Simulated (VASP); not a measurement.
A run of VASP 6.6.1 is set up as follows.

File INCAR:

```
  PREC = Accurate
  ENCUT = 600
  EDIFF = 1E-6
  ISMEAR = 1
  SIGMA = 0.1
  LREAL = False
  LASPH = True
  NELM = 100
  ALGO = Fast
  ISIF = 3
  LWAVE = False
  LCHARG = False
  GGA = PE
  IBRION = 2
  NSW = 60
  EDIFFG = -0.01
```

KPOINTS

```
regular mesh
0
Gamma
  7 7 6
```

Contents of POSCAR:

```
NaInTe
1.0
    4.7534750500      0.0000000000      0.0000000000
   -2.3767375200      4.1166301500      0.0000000000
    0.0000000000      0.0000000000      4.9623166800
Na In Te
1 1 1
Direct
    0.0000000000      0.0000000000      0.5000000000
    0.6666666700      0.3333333300      0.5000000000
    0.3333333300      0.6666666700      0.0000000000
```

Potentials or basis: VASP PAW PBE potentials, release 64 (Na_pv, In_d, Te).

The run is started by

```console
$ cat potpaw_PBE.64/Na_pv/POTCAR potpaw_PBE.64/In_d/POTCAR potpaw_PBE.64/Te/POTCAR > POTCAR
$ mpirun -np 1 vasp_std > vasp.out
```

Question: What does it give for the relaxed cell?

Answer: a = 5.155 Å, b = 5.155 Å, c = 4.030 Å, α = 90.00°, β = 90.00°, γ = 120.00°.

Question: Predict the relaxed volume.

Answer: 30.92 Å³/atom.

Question: What does it give for the band gap on the k mesh?

Answer: None (metal or under the smearing width).

Question: What does it give for the space group after relaxing (to 0.05 Å)?

Answer: P-6m2 (No. 187).

The path:
```tsv
step	energy change (eV)	largest force (eV/Å)	pressure (GPa)	volume (Å³)
1	0.0000	0.0000	0.08	97.10
2	-0.4705	0.0000	-0.56	96.86
3	-0.6598	0.0000	-0.65	95.84
4	-0.6808	0.0000	-0.56	95.27
5	-0.6833	0.0000	-0.55	94.97
6	-0.6832	0.0000	-0.58	95.08
7	-0.6875	0.0000	-0.08	93.12
8	-0.6876	0.0000	-0.02	92.83
9	-0.6876	0.0000	0.02	92.75
```

The run has no spin-orbit coupling, so splittings on Te are missing.

Run time: the PBE cell relaxation behind this (3 atoms in its input) took 2.9 min of wall time on one MPI rank of Intel Xeon Platinum 8559C (Emerald Rapids). The host was shared, so the time is rough.
